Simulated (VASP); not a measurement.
Shape and ions are relaxed at each volume.

Here is the system:

```
IrO2
1.0
    4.50888     0.00000     0.00000
    0.00000     4.50888     0.00000
    0.00000     0.00000     3.17812
Ir O
2 4
Direct
  0.00000   0.00000   0.00000
  0.50000   0.50000   0.50000
  0.30868   0.30868   0.00000
  0.80868   0.19132   0.50000
  0.19132   0.80868   0.50000
  0.69132   0.69132   0.00000
```

Calculation: r2SCAN meta-GGA, VASP's PBE PAW potentials (set 64) (plane waves; VASP). Settings: 520 eV cut-off, 7×7×10 Γ-centred mesh, first-order Methfessel-Paxton smearing of 0.10 eV, potentials Ir O.

Q: Give the energy at these volumes per atom, relative to the lowest: 10.11, 10.43, 10.75, 11.08, 11.40 Å³.

A: 41.0, 10.1, 0.0, 7.6, 30.0 meV/atom. A third-order Birch-Murnaghan fit gives B0 = 289 GPa and B0′ = 4.6.

The compound is IrO2 in the rutile structure. It was relaxed first.
